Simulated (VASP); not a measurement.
These are PBEsol GGA with spin-orbit coupling, VASP's PBE PAW potentials (set 64) (plane waves; VASP) values and carry that method's errors.

A VASP calculation is set up with these files.

POSCAR:
```
Pd3S
4.5531730
  0.8091840569  -0.5875550962   0.0000000000
  0.8091840569   0.5875550962   0.0000000000
  0.0000000000   0.0000000000   1.4092018906
Pd S
6 2
direct
  0.9593600000   0.6511600000   0.7500000000
  0.0406400000   0.3488400000   0.2500000000
  0.6511600000   0.9593600000   0.2500000000
  0.3488400000   0.0406400000   0.7500000000
  0.5000000000   0.5000000000   0.0000000000
  0.5000000000   0.5000000000   0.5000000000
  0.1916900000   0.8083100000   0.2500000000
  0.8083100000   0.1916900000   0.7500000000
```

INCAR:
```
SYSTEM = Pd3S
PREC = Accurate
ENCUT = 300
EDIFF = 1E-6
NELM = 100
ALGO = Normal
LREAL = .FALSE.
LASPH = .TRUE.
ISMEAR = -1
SIGMA = 0.1
GGA = PS
LMAXMIX = 4
LWAVE = .FALSE.
LCHARG = .FALSE.
ISIF = 2
LSORBIT = .TRUE.
LNONCOLLINEAR = .TRUE.
MAGMOM = 0.0 0.0 0.0 0.0 0.0 0.0 0.0 0.0 0.0 0.0 0.0 0.0 0.0 0.0 0.0 0.0 0.0 0.0 0.0 0.0 0.0 0.0 0.0 0.0
GGA_COMPAT = .FALSE.
LORBIT = 11
```

### KPOINTS
```
Automatic mesh
0
Gamma
5 5 3
0 0 0
```

POTCAR, in this order: Pd S (PBE.64 set). Program: vasp_ncl.

What VASP printed:

OSZICAR:
```
       N       E                     dE             d eps       ncg     rms          rms(c)
DAV:   1     0.350669711451E+03    0.35067E+03   -0.25811E+04  3096   0.104E+03
DAV:   2    -0.280676157467E+02   -0.37874E+03   -0.36026E+03  3354   0.282E+02
DAV:   3    -0.480538769405E+02   -0.19986E+02   -0.19234E+02  3506   0.620E+01
DAV:   4    -0.484894608773E+02   -0.43558E+00   -0.43256E+00  3422   0.959E+00
DAV:   5    -0.484997062347E+02   -0.10245E-01   -0.10241E-01  3430   0.137E+00    0.244E+01
DAV:   6    -0.470653558126E+02    0.14344E+01   -0.65417E+00  3280   0.169E+01    0.130E+01
DAV:   7    -0.469768116807E+02    0.88544E-01   -0.11520E+00  3278   0.120E+01    0.660E+00
DAV:   8    -0.469089508218E+02    0.67861E-01   -0.85422E-01  3282   0.117E+01    0.272E+00
DAV:   9    -0.468462402887E+02    0.62711E-01   -0.17136E-01  3292   0.541E+00    0.534E-01
DAV:  10    -0.468459986630E+02    0.24163E-03   -0.17877E-02  3328   0.686E-01    0.356E-01
DAV:  11    -0.468457020837E+02    0.29658E-03   -0.14700E-03  3340   0.309E-01    0.177E-01
DAV:  12    -0.468456358233E+02    0.66260E-04   -0.26351E-04  3428   0.968E-02    0.107E-01
DAV:  13    -0.468456363001E+02   -0.47676E-06   -0.63769E-05  3328   0.544E-02    0.311E-02
DAV:  14    -0.468456307969E+02    0.55031E-05   -0.28896E-05  3422   0.593E-02    0.780E-03
DAV:  15    -0.468456307540E+02    0.42941E-07   -0.26429E-06  3224   0.134E-02
   1 F= -.46845631E+02 E0= -.46787679E+02  d E =-.115903E+00  mag=     0.0000     0.0000    -0.0000
```

### OUTCAR
```
------------------------ aborting loop because EDIFF is reached ----------------------------------------
  FORCE on cell =-STRESS in cart. coord.  units (eV):
  Direction    XX          YY          ZZ          XY          YZ          ZX
  --------------------------------------------------------------------------------------
  Total       -4.3289434     -4.0571089     -3.8021394      0.0000000      0.0000000      0.0000000
  in kB      -54.8341239    -51.3908344    -48.1611705      0.0000000      0.0000000      0.0000000
  external PRESSURE =     -51.4620429 kB  Pullay stress =       0.0000000 kB
  volume of cell :      126.49
      direct lattice vectors                 reciprocal lattice vectors
     3.684355000 -2.675240000  0.000000000     0.135708964 -0.186899119  0.000000000
     3.684355000  2.675240000  0.000000000     0.135708964  0.186899119  0.000000000
     0.000000000  0.000000000  6.416340000     0.000000000  0.000000000  0.155852090
 POSITION                                       TOTAL-FORCE (eV/Angst)
 -----------------------------------------------------------------------------------
      5.93373     -0.82451      4.81226         0.027526     -0.035034      0.000000
      1.43498      0.82451      1.60408        -0.027526      0.035034      0.000000
      5.93373      0.82451      1.60408         0.027526      0.035034      0.000000
      1.43498     -0.82451      4.81226        -0.027526     -0.035034     -0.000000
      3.68436      0.00000      0.00000         0.000000      0.000000      0.000000
      3.68436      0.00000      3.20817        -0.000000      0.000000      0.000000
      3.68436      1.64961      1.60408         0.000000     -0.067790     -0.000000
      3.68436     -1.64961      4.81226         0.000000      0.067790      0.000000
 -----------------------------------------------------------------------------------
    total drift:                               -0.000000     -0.000000      0.000000
  FREE ENERGIE OF THE ION-ELECTRON SYSTEM (eV)
  ---------------------------------------------------
  free  energy   TOTEN  =       -46.8456307540 eV

  energy  without entropy=      -46.7297280213  energy(sigma->0) =      -46.78767939

 total charge

# of ion       s       p       d       tot
------------------------------------------
    1        0.409   0.443   8.574   9.426
    2        0.409   0.443   8.574   9.426
    3        0.409   0.443   8.574   9.426
    4        0.409   0.443   8.574   9.426
    5        0.457   0.532   8.532   9.521
    6        0.457   0.532   8.532   9.521
    7        1.314   2.266   0.000   3.580
    8        1.314   2.266   0.000   3.580
--------------------------------------------------
tot          5.177   7.371  51.360  63.908

 magnetization (x)

# of ion       s       p       d       tot
------------------------------------------
    1        0.000   0.000   0.000   0.000
    2        0.000   0.000   0.000   0.000
    3        0.000   0.000  -0.000  -0.000
    4        0.000   0.000  -0.000  -0.000
    5        0.000   0.000   0.000   0.000
    6       -0.000  -0.000  -0.000  -0.000
    7        0.000   0.000   0.000   0.000
    8        0.000   0.000   0.000   0.000
--------------------------------------------------
tot         -0.000   0.000  -0.000  -0.000

 magnetization (y)

# of ion       s       p       d       tot
------------------------------------------
    1        0.000   0.000  -0.000  -0.000
    2        0.000   0.000   0.000   0.000
    3        0.000   0.000   0.000   0.000
    4        0.000   0.000   0.000   0.000
    5        0.000   0.000   0.000   0.000
    6        0.000   0.000   0.000   0.000
    7        0.000   0.000   0.000   0.000
    8        0.000   0.000   0.000   0.000
--------------------------------------------------
tot          0.000   0.000   0.000   0.000

 magnetization (z)

# of ion       s       p       d       tot
------------------------------------------
    1        0.000  -0.000  -0.000  -0.000
    2        0.000  -0.000  -0.000  -0.000
    3       -0.000   0.000   0.000   0.000
    4       -0.000   0.000   0.000   0.000
    5        0.000   0.000   0.000   0.000
    6        0.000   0.000   0.000   0.000
    7        0.000   0.000   0.000   0.000
    8        0.000   0.000   0.000   0.000
--------------------------------------------------
tot          0.000  -0.000   0.000   0.000

 Ion:    1  E_soc:     -0.0724552

 Ion:    2  E_soc:     -0.0724552

 Ion:    3  E_soc:     -0.0724552

 Ion:    4  E_soc:     -0.0724552

 Ion:    5  E_soc:     -0.0739883

 Ion:    6  E_soc:     -0.0739883

 Ion:    7  E_soc:     -0.0014845

 Ion:    8  E_soc:     -0.0014845
```
(Selected blocks of OUTCAR.)

File OUTCAR:
```
 val. band max:        8.5129622144   @ k =   0.0000   0.0000   0.0000

 cond. band min:       8.7020261708   @ k =  -0.4000   0.4000   0.3333


 Fermi energy:         8.6331901659

 k-point     1 :       0.0000    0.0000    0.0000
  band No.  band energies     occupation
      1      -6.5154      1.00000
      2      -6.5154      1.00000
      3      -5.8334      1.00000
      4      -5.8334      1.00000
      5       1.3777      1.00000
      6       1.3777      1.00000
      7       2.0490      1.00000
      8       2.0490      1.00000
      9       2.2557      1.00000
     10       2.2557      1.00000
     11       2.9200      1.00000
     12       2.9200      1.00000
     13       2.9918      1.00000
     14       2.9918      1.00000
     15       3.2192      1.00000
     16       3.2192      1.00000
     17       4.4043      1.00000
     18       4.4043      1.00000
     19       4.6744      1.00000
     20       4.6744      1.00000
     21       4.6749      1.00000
     22       4.6749      1.00000
     23       4.7367      1.00000
     24       4.7367      1.00000
     25       4.8300      1.00000
     26       4.8300      1.00000
     27       4.8747      1.00000
     28       4.8747      1.00000
     29       5.1472      1.00000
     30       5.1472      1.00000
     31       5.2278      1.00000
     32       5.2278      1.00000
     33       5.4045      1.00000
     34       5.4045      1.00000
     35       5.4772      1.00000
     36       5.4772      1.00000
     37       5.6161      1.00000
     38       5.6161      1.00000
     39       5.8715      1.00000
     40       5.8715      1.00000
     41       6.1639      1.00000
     42       6.1639      1.00000
     43       6.2081      1.00000
     44       6.2081      1.00000
     45       6.2880      1.00000
     46       6.2880      1.00000
     47       6.5522      1.00000
     48       6.5522      1.00000
     49       6.6075      1.00000
     50       6.6075      1.00000
     51       7.0023      1.00000
...
```

At this cut-off the stress carries a Pulay error, which pulls relaxed volumes low.

The structure comes from a computed database's Pd3S entry (Cmcm); how it stands against other phases isn't given here. The cell was not relaxed at this level. The run counts as a metal: the "val. band max" and "cond. band min" lines give only the mesh levels on either side of the Fermi energy, not the edges of a real gap. The k-mesh is coarse (spacing up to 0.33 per Å, 2π included), so the numbers may not be converged in it. The run is one of a series of settings (GGA_COMPAT = .FALSE., LNONCOLLINEAR = .TRUE., LSORBIT = .TRUE., MAGMOM = 0.0 0.0 0.0 0.0 0.0 0.0 0.0 0.0 0.0 0.0 0.0 0.0 0.0 0.0 0.0 0.0 0.0 0.0 0.0 0.0 0.0 0.0 0.0 0.0, program vasp_ncl against the base run), some of them coarse on purpose.
